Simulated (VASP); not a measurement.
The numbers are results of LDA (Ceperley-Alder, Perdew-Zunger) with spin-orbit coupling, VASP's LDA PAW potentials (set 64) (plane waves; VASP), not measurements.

Input for VASP

INCAR:
```
EDIFF = 1E-6
LSORBIT = T
LWAVE = F
ENCUT = 300   ! plane-wave cut-off (eV)
SYSTEM = FeAs2
SIGMA = 0.01   ! width (eV)
ALGO = Normal
PREC = Accurate
LMAXMIX = 4
NELM = 100   ! most electronic steps
LCHARG = F
LORBIT = 11   ! lm-projected
LNONCOLLINEAR = T
GGA_COMPAT = F
LREAL = F   ! projection in real space or not
ISMEAR = -1   ! Fermi-Dirac
LASPH = T   ! aspherical one-centre terms
MAGMOM = 0.0 0.0 0.0 0.0 0.0 0.0 0.0 0.0 0.0 0.0 0.0 0.0 0.0 0.0 0.0 0.0 0.0 0.0
ISIF = 2   ! forces and stress, cell fixed
```

KPOINTS:
```
Automatic
0
Gamma
3 3 5
```

### POSCAR
```
FeAs2
1
    5.2461000000     0.0000000000     0.0000000000
    0.0000000000     5.9602200000     0.0000000000
    0.0000000000     0.0000000000     2.8738800000
Fe As
2 4
Direct
  0.0047890000  -0.0047950000   0.0028550000
  0.4840050000   0.4997400000   0.4972430000
  0.1862570000   0.3628210000  -0.0164440000
  0.8268400000   0.6398760000   0.0041050000
  0.6744140000   0.1462990000   0.4933260000
  0.3236950000   0.8560580000   0.5189160000
```

POTCAR, in this order: Fe As (LDA.64 set). Program: vasp_ncl.

The resulting files:

**OSZICAR**
```
       N       E                     dE             d eps       ncg     rms          rms(c)
DAV:   1     0.227120037647E+03    0.22712E+03   -0.10301E+04  3968   0.105E+03
DAV:   2    -0.148342592564E+02   -0.24195E+03   -0.23565E+03  3960   0.330E+02
DAV:   3    -0.440086056878E+02   -0.29174E+02   -0.27990E+02  5836   0.112E+02
DAV:   4    -0.454602025583E+02   -0.14516E+01   -0.14399E+01  5680   0.292E+01
DAV:   5    -0.454941732010E+02   -0.33971E-01   -0.33887E-01  5800   0.430E+00    0.197E+01
DAV:   6    -0.561369336577E+02   -0.10643E+02   -0.11699E+02  5920   0.142E+02    0.364E+01
DAV:   7    -0.421544020016E+02    0.13983E+02   -0.59696E+01  6000   0.128E+02    0.474E+00
DAV:   8    -0.425589206100E+02   -0.40452E+00   -0.64692E+00  5092   0.159E+01    0.429E+00
DAV:   9    -0.425452384358E+02    0.13682E-01   -0.15413E+00  6064   0.202E+01    0.596E+00
DAV:  10    -0.423752820336E+02    0.16996E+00   -0.10533E+00  6564   0.167E+01    0.137E+00
DAV:  11    -0.423721539440E+02    0.31281E-02   -0.37676E-02  4952   0.178E+00    0.683E-01
DAV:  12    -0.423707680614E+02    0.13859E-02   -0.41740E-03  6132   0.718E-01    0.284E-01
DAV:  13    -0.423703446541E+02    0.42341E-03   -0.71765E-04  5876   0.267E-01    0.186E-01
DAV:  14    -0.423701557804E+02    0.18887E-03   -0.32930E-04  5996   0.135E-01    0.101E-01
DAV:  15    -0.423701146424E+02    0.41138E-04   -0.13564E-04  5940   0.937E-02    0.271E-02
DAV:  16    -0.423701143683E+02    0.27419E-06   -0.92907E-06  4600   0.408E-02
   1 F= -.42370114E+02 E0= -.42370114E+02  d E =-.324255E-08  mag=     0.0000    -0.0000     0.0000
```

**OUTCAR**
```
------------------------ aborting loop because EDIFF is reached ----------------------------------------
  FORCE on cell =-STRESS in cart. coord.  units (eV):
  Direction    XX          YY          ZZ          XY          YZ          ZX
  --------------------------------------------------------------------------------------
  Total       -2.8194442     -3.6045554     -2.6402161      0.0450519     -0.0229519     -0.3695671
  in kB      -50.2697348    -64.2680029    -47.0741597      0.8032602     -0.4092252     -6.5892565
  external PRESSURE =     -53.8706325 kB  Pullay stress =       0.0000000 kB
  volume of cell :       89.86
      direct lattice vectors                 reciprocal lattice vectors
     5.246100000  0.000000000  0.000000000     0.190617792  0.000000000  0.000000000
     0.000000000  5.960220000  0.000000000     0.000000000  0.167779042  0.000000000
     0.000000000  0.000000000  2.873880000     0.000000000  0.000000000  0.347961641
 POSITION                                       TOTAL-FORCE (eV/Angst)
 -----------------------------------------------------------------------------------
      0.02512      5.93164      0.00820        -0.492614      0.627310     -0.019244
      2.53914      2.97856      1.42902         1.684762      0.311747     -0.065613
      0.97712      2.16249      2.82662        -0.862319     -0.659960      0.310099
      4.33769      3.81380      0.01180        -0.533111     -0.091400     -0.047855
      3.53804      0.87197      1.41776         0.535954     -0.682995      0.086891
      1.69814      5.10229      1.49130        -0.332672      0.495297     -0.264277
 -----------------------------------------------------------------------------------
    total drift:                                0.000049      0.000526      0.000280
  FREE ENERGIE OF THE ION-ELECTRON SYSTEM (eV)
  ---------------------------------------------------
  free  energy   TOTEN  =       -42.3701143683 eV

  energy  without entropy=      -42.3701143650  energy(sigma->0) =      -42.37011437

 total charge

# of ion       s       p       d       tot
------------------------------------------
    1        0.421   0.581   6.495   7.497
    2        0.443   0.625   6.549   7.617
    3        1.248   1.490   0.094   2.831
    4        1.255   1.444   0.078   2.777
    5        1.253   1.446   0.078   2.777
    6        1.249   1.476   0.089   2.813
--------------------------------------------------
tot          5.869   7.061  13.383  26.313

 magnetization (x)

# of ion       s       p       d       tot
------------------------------------------
    1        0.000   0.000   0.000   0.000
    2       -0.000  -0.000  -0.000  -0.000
    3       -0.000   0.000   0.000   0.000
    4       -0.000   0.000   0.000   0.000
    5       -0.000  -0.000  -0.000  -0.000
    6       -0.000  -0.000  -0.000  -0.000
--------------------------------------------------
tot         -0.000  -0.000   0.000   0.000

 magnetization (y)

# of ion       s       p       d       tot
------------------------------------------
    1       -0.000  -0.000   0.000   0.000
    2       -0.000  -0.000  -0.000  -0.000
    3        0.000   0.000   0.000   0.000
    4       -0.000   0.000   0.000   0.000
    5       -0.000  -0.000  -0.000  -0.000
    6       -0.000  -0.000  -0.000  -0.000
--------------------------------------------------
tot         -0.000   0.000  -0.000  -0.000

 magnetization (z)

# of ion       s       p       d       tot
------------------------------------------
    1       -0.000  -0.000  -0.000  -0.000
    2        0.000   0.000   0.000   0.000
    3       -0.000  -0.000  -0.000  -0.000
    4        0.000  -0.000  -0.000  -0.000
    5        0.000   0.000   0.000   0.000
    6       -0.000   0.000   0.000   0.000
--------------------------------------------------
tot          0.000   0.000  -0.000  -0.000

 Ion:    1  E_soc:     -0.0145706

 Ion:    2  E_soc:     -0.0141747

 Ion:    3  E_soc:     -0.0258520

 Ion:    4  E_soc:     -0.0264520

 Ion:    5  E_soc:     -0.0261978

 Ion:    6  E_soc:     -0.0259188
```
(Selected blocks of OUTCAR.)

At this cut-off the stress carries a Pulay error, which pulls relaxed volumes low.

The structure comes from a computed database's FeAs2 entry; how it stands against other phases isn't given here. The cell was not relaxed at this level, atoms are displaced from their ideal sites. The k-mesh is coarse (spacing up to 0.44 per Å, 2π included), so the numbers may not be converged in it. The run is one of a series of settings (GGA_COMPAT = .FALSE., LNONCOLLINEAR = .TRUE., LSORBIT = .TRUE., MAGMOM = 0.0 0.0 0.0 0.0 0.0 0.0 0.0 0.0 0.0 0.0 0.0 0.0 0.0 0.0 0.0 0.0 0.0 0.0, program vasp_ncl against the base run), some of them coarse on purpose.
